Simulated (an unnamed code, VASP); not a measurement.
# Cross-check of CsPbCl3 between VASP and the unnamed code, part 2 of 2

Aim: how closely do two programs agree when they are given the same cell, functional and k mesh? The cell is generated by rule, not measured, and may not be a known phase. The cell is taken from a series of runs on this material, whose earlier steps may have relaxed, scaled, displaced or heated it; both programs get it as it stands.

VASP 6.6.1 and the unnamed code.

So far: The structure; VASP: relaxation of cell and atoms, PBEsol.

The structure was built from a prototype and need not be the compound's stable phase.

## 3. The unnamed code: relaxation of cell and atoms, PBEsol

Level of this step: the unnamed code beside VASP: Kohn-Sham DFT, plane waves, PBEsol (unnamed code).

The unnamed code runs on its PAW soft_1 files.

The same cell, functional and mesh now go to the unnamed code, which takes its cutoff from its data sets.

The input, input.yaml:

```yaml
crystal:
  lattice:
    - [-3.8875073506, 3.8875073506, 5.692225754]
    - [3.8875073506, -3.8875073506, 5.692225754]
    - [3.8875073506, 3.8875073506, -5.692225754]
  atoms:
    - { symbol: Cs, position: [0.7406319302, 0.25, 0.4906319302] }
    - { symbol: Cs, position: [0.2593680698, 0.75, 0.5093680698] }
    - { symbol: Pb, position: [0.0, 0.0, 0.0] }
    - { symbol: Pb, position: [0.5, 0.5, 0.0] }
    - { symbol: Cl, position: [0.8194694476, 0.3194694476, 0.1274994243] }
    - { symbol: Cl, position: [0.1805305524, 0.6805305524, 0.8725005756] }
    - { symbol: Cl, position: [0.7319936032, 0.75, -0.0180063968] }
    - { symbol: Cl, position: [0.2680063968, 0.25, 0.0180063968] }
    - { symbol: Cl, position: [0.3080299767, 0.1805305524, 0.5] }
    - { symbol: Cl, position: [0.6919700233, 0.8194694476, 0.5] }
kpoints:
  mp_grid: { grid: [6, 6, 6] }
hamiltonian:
  xc: pbesol
  pseudopotentials: { kind: paw, paw: { folder: soft_1 }, xc_functional: pbe }
scf:
  occupations: { method: fixed }
output:
  forces: true
  stress: true
  eigenvalues: true
relax:
  adjacent_minimum: "off"
  f_tol: 0.002
  max_steps: 120
  cell: { stress_tol: 0.03 }
```

The run is started by

```sh
> dft run input.yaml --threads 4 --pin off --max-ram 16384MiB --backend cpu --events-out ev --progress --plain --runs-dir out
```

Numbers of over 12 decimals in the logs are rounded to 6 here.

Log:

```text
Engine: dft, x86_64-unknown-linux-gnu
Pseudopotentials: kind: paw
Pseudopotential: Cs, paw, valence charge 9, recommended cutoff 420 eV (normal), soft_1/Cs.paw
Pseudopotential: Pb, paw, valence charge 14, recommended cutoff 420 eV (normal), soft_1/Pb.paw
Pseudopotential: Cl, paw, valence charge 7, recommended cutoff 420 eV (normal), soft_1/Cl.paw
Functional definition: PBEsol
  exchange = pbesol_x
  correlation = pbesol_c
Crystal: 10 atoms, lattice volume = 344.100 Å³
Basis set: ecut = 420 eV, 6695 PW (Γ), exchange–correlation on 108×108×108 points (8 copies of the dense FFT grid, shifted against one another)
Bands: 54, of which v1, the nominal top of the filled ones, is band 44 counted from 1 (43 counted from 0)
Symmetry: 4 space group operations
Space group: C2/c (ITA 15), of the structure as read, at distance tolerance 7.0e-5 Å
k-points: 68 of 216
Non-local potential: Cs, projectors of the file, l = 0: 3, l = 1: 2, l = 2: 2, l = 3: 2
Non-local potential: Pb, projectors of the file, l = 0: 2, l = 1: 2, l = 2: 2, l = 3: 1
Non-local potential: Cl, projectors of the file, l = 0: 2, l = 1: 2, l = 2: 1
PAW form: soft (Blöchl's): semilocal exchange-correlation on the pseudo side does not see the compensation charge
PAW frozen core: Cs, regenerated for the run's functional, and the local potential with it (the file was generated under x = pbe(κ = 0.804, μ = 0.219515), c = pbe(β = 0.066725))
PAW frozen core: Pb, regenerated for the run's functional, and the local potential with it (the file was generated under x = pbe(κ = 0.804, μ = 0.219515), c = pbe(β = 0.066725))
PAW frozen core: Cl, regenerated for the run's functional, and the local potential with it (the file was generated under x = pbe(κ = 0.804, μ = 0.219515), c = pbe(β = 0.066725))
PAW one-centre angular grid: Cs, 194 points (default); XC on 64 Gauss nodes
PAW one-centre angular grid: Pb, 590 points (default); XC on 64 Gauss nodes
PAW one-centre angular grid: Cl, 110 points (default); XC on 64 Gauss nodes
Initial density: superposition of atomic densities (chi_scale 0.1, normalization cell, long waves kept (reshape's long-wave potential 0.00 eV rms))
Initial wavefunctions: pseudopotential atomic-orbital guess
Functional: x = pbesol(κ = 0.804, μ = 0.123457), c = pbesol(β = 0.046)
SCF iter   1: F=—  HF=-41068.602483 eV  |F-HF|=—  |Δ(HF+E_count)|=         —  Δρ=2.51e-2  dr2=5.20e0  ethr=3.10e-3  ⟨swp⟩=6.0  Hψ=13842  notcnv=0  defer=457
preconditioner: auto → Resta (q_TF=auto, 2.174 Å⁻¹)  ε∞=3.1  [insulator: Δε(μ)=1.838 eV  Ē_g=12.788 eV  n_scr=58 (ndim 8)  ℏωp=18.3 eV  f_vac=0.011  ε∞_Penn≈3.1]
SCF iter   2: F=—  HF=-41066.871953 eV  |F-HF|=—  |Δ(HF+E_count)|=    1.73e0  Δρ=1.15e-2  dr2=1.58e0  ethr=3.10e-3  ⟨swp⟩=3.6  Hψ=6834  notcnv=0  defer=475
SCF iter   3: F=—  HF=-41066.137558 eV  |F-HF|=—  |Δ(HF+E_count)|=   7.34e-1  Δρ=3.45e-3  dr2=9.97e-2  ethr=1.79e-3  ⟨swp⟩=4.1  Hψ=7195  notcnv=0  defer=519
SCF iter   4: F=—  HF=-41066.108118 eV  |F-HF|=—  |Δ(HF+E_count)|=   2.94e-2  Δρ=1.21e-3  dr2=6.95e-3  ethr=1.13e-4  ⟨swp⟩=3.6  Hψ=6604  notcnv=0  defer=529
SCF iter   5: F=—  HF=-41066.110583 eV  |F-HF|=—  |Δ(HF+E_count)|=   2.47e-3  Δρ=2.12e-4  dr2=1.75e-4  ethr=7.90e-6  ⟨swp⟩=3.7  Hψ=5462  notcnv=0  defer=544
SCF iter   6: F=—  HF=-41066.110819 eV  |F-HF|=—  |Δ(HF+E_count)|=   2.35e-4  Δρ=3.66e-5  dr2=5.75e-6  ethr=1.99e-7  ⟨swp⟩=2.0  Hψ=6341  notcnv=0  defer=543
SCF iter   7: F=—  HF=-41066.110752 eV  |F-HF|=—  |Δ(HF+E_count)|=   6.66e-5  Δρ=1.57e-5  dr2=1.28e-6  ethr=6.54e-9  ⟨swp⟩=2.0  Hψ=5819  notcnv=0  defer=512
SCF iter   8: F=-41066.110752 eV  HF=-41066.110752 eV  |F-HF|=5.81e-8  |Δ(HF+E_count)|=   9.98e-8  Δρ=3.16e-6  dr2=5.69e-8  ethr=1.14e-10  ⟨swp⟩=18.6  Hψ=28290  notcnv=0
SCF 1 converged in 8 iterations: F = -41066.110752 eV  dr2 = 5.69e-8
  greatest PAW one-centre occupation: 0.982 electrons in one spin orbital (limit 2), on the Pb atom at site 2 (counted from 0), in its partial waves of l = 2
relax step   1: F+E_penalty+E_count = -41066.11075210 eV  Δ(F+E_penalty+E_count) = +0.000e0 eV  max|allowed force component| = 3.082e-3 eV/Å  Δτ_max = 0.0000 Å  P = -0.005 GPa  Ω = 344.100 Å³  (8 SCF iters, dr2 threshold 1.00e-7 eV, accepted)
[...]
relax step   8: F+E_penalty+E_count = -41066.11183039 eV  Δ(F+E_penalty+E_count) = -3.823e-6 eV  max|allowed force component| = 3.282e-4 eV/Å  Δτ_max = 0.0027 Å  P = +0.001 GPa  Ω = 344.429 Å³  energy of the carried Pulay correction = -1.604e-5 eV  (7 SCF iters, accepted)
[...]
relax step   9: F+E_penalty+E_count = -41066.11184939 eV  Δ(F+E_penalty+E_count) = -1.899e-5 eV  max|allowed force component| = 3.292e-4 eV/Å  Δτ_max = 0.0000 Å  P = +0.001 GPa  Ω = 344.429 Å³  stress off target by 4.77e-3 GPa  SCF on the basis re-selected at this cell (its energy is not comparable with the rows above)  (5 SCF iters)
basis re-selected at this cell: Δ(F+E_penalty+E_count) = -1.899e-5 eV, ΔP = -0.000 GPa vs the last step (what re-selecting the basis moved, of the pressure what is left beyond the Pulay correction that the steps carried, after the strain that the cell walked since its last selection, with what the two solves' SCF thresholds leave and, on support functions, any second-order correction that the steps lacked; it is no m [...]
SCF converged after 5 iterations
Free energy (F): -41066.111849 eV
Harris-Foulkes:  -41066.111849 eV  (|F-HF|=1.46e-11)
Internal energy: -41066.111849 eV  (E = F + TS)
E sigma→0 (E₀):  -41066.111849 eV
Fermi energy:    3.782180 eV
--- Per-component energies (eV) ---
  E_band       = -458.621466
  E_kinetic    = 1785.677246
  E_local      = -5042.541368  (includes V_loc(G=0)·N_el)
  E_nonlocal   = 851.961887
  E_hartree    = 1880.113051
  E_xc         = -1405.464542
  E_vxc        = -1249.871818  (∫ρ·V_xc dr)
  E_paw        = -34282.588887  (= ΣΔE_a)
  E_vpaw       = -564.074167  (= ΣTr[D̂ρ^β])
  E_aug_tail   = 0.000640  (compensation charges beyond the density's cutoff)
  E_ewald      = -4854.153138
  E_core_change = 0.883262  (= ΣΔE_core)
  E_smearing   = -0.000000  (= −TS)
  E_closure    = -0.000000  (closes the sum)
  Σ components = -41066.111849   (vs F -41066.111849, Δ=0.00e0)
--- Forces (eV/Å), atoms counted from 1 ---
  atom   1  Cs     0.00000000     0.00017244     0.00000000
  atom   2  Cs    -0.00000000    -0.00017244    -0.00000000
  atom   3  Pb    -0.00000000    -0.00000000    -0.00000000
  atom   4  Pb     0.00000000     0.00000000     0.00000000
  atom   5  Cl    -0.00002631    -0.00010572     0.00032924
  atom   6  Cl     0.00002631     0.00010572    -0.00032924
  atom   7  Cl    -0.00000000    -0.00001275    -0.00000000
  atom   8  Cl     0.00000000     0.00001275     0.00000000
  atom   9  Cl     0.00002631    -0.00010572    -0.00032924
  atom  10  Cl    -0.00002631     0.00010572     0.00032924
  max |Σ_I F_I| component: 2.71e-20 eV/Å
--- Stress (GPa, compression-positive) ---
        0.004326       0.000000       0.001543
        0.000000       0.000128      -0.000000
        0.001543      -0.000000      -0.000624
  P = ⅓ Tr σ = 0.0013 GPa (0.013 kbar)
--- Band table (eV; the first three rows and the last of 68) ---
  k-point 0: bands = [... 40 lower, 1.8133, 1.8512, 1.8856, 3.7822, 5.9024, 6.1055, 6.1733, 7.6973, ... 6 higher]
  k-point 1: bands = [... 40 lower, 1.7632, 1.8560, 1.9596, 3.4587, 6.0177, 6.2156, 6.8491, 7.9611, ... 6 higher]
  k-point 2: bands = [... 40 lower, 1.6887, 1.8688, 2.0234, 3.1410, 6.2476, 6.4013, 7.5361, 8.0374, ... 6 higher]
  k-point 67: bands = [... 40 lower, 1.7346, 1.8098, 2.4631, 3.0785, 6.5148, 6.5387, 6.8213, 8.7840, ... 6 higher]
--- Relaxed structure (8 steps of the walk, 8 accepted, 1 SCFs on fresh bases) ---
  F+E_penalty+E_count = -41066.11184939 eV   max|allowed force component| = 3.292e-4 eV/Å   (the final SCF, on the basis selected at the relaxed cell)
  cell:  # Å, volume = 344.4294 Å³
    - [-3.854271, 3.925416, 5.668733]
    - [3.875236, -3.925416, 5.683052]
    - [3.854271, 3.925416, -5.668733]
  atoms:
    - { symbol: Cs, position: [0.736711, 0.25, 0.486711] }
    - { symbol: Cs, position: [0.263289, 0.75, 0.513289] }
    - { symbol: Pb, position: [0, 0, 6.266200616250908e-18] }
    - { symbol: Pb, position: [0.5, 0.500000, 2.0383000842727483e-17] }
    - { symbol: Cl, position: [0.820006, 0.321709, 0.123825] }
    - { symbol: Cl, position: [0.179994, 0.678291, 0.876175] }
    - { symbol: Cl, position: [0.724069, 0.750000, -0.025931] }
    - { symbol: Cl, position: [0.275931, 0.250000, 0.025931] }
    - { symbol: Cl, position: [0.302115, 0.178291, 0.498297] }
    - { symbol: Cl, position: [0.697885, 0.821709, 0.501703] }
```

Run time: 3.1 min. Hardware: 4 threads of Intel Xeon Platinum 8375C at 2.90GHz (Ice Lake), shared host; peak memory 1.4 GiB.

## 4. Side by side

Known differences besides the potentials themselves: fixed occupations in the unnamed code, narrow Gaussian smearing in VASP; the cutoff is 420 eV in the unnamed code and 500 eV in VASP; the unnamed code makes its cores anew for this functional, VASP keeps those of its PBE data sets; the unnamed code adds a Pulay correction to the stress that steers its cell, VASP none. Total energies have different zeros and are not compared.

Both answers:

| quantity | unnamed code | VASP | difference |
| --- | --- | --- | --- |
| volume (Å³) | 344.43 | 343.75 | +0.20 % |
| edge a after relaxation, in the typed setting (Å) | 7.899 | 7.900 | +0.00 % |
| edge b after relaxation, in the typed setting (Å) | 7.920 | 7.918 | +0.02 % |

## 5. Summary of results

```
difference in volume (relaxation of cell and atoms, PBEsol) : 0.20 %
```

What this shows: The difference in volume is 0.20 % (relaxation of cell and atoms, PBEsol), within the 1.2 % picked in this series as the mark of a large difference, as far as the stopping tolerances let one tell. How closely two codes agree says nothing of how well the functional describes the real material.

[Lines on the potential files, build, host, timing and source positions are cut from VASP's logs without a mark.]

[Logs are printed without paths, hosts, clocks, repeated set-up lines and the standing remarks that a program may print on its own settings, such as how far it seeks lower states.]

[Hosts, paths, dates, database ids (printed as entryN), source tags and the programs' standing remarks are cut or masked in the printed files.]

[VASP runs that did not converge can be left out without a line of their own.]
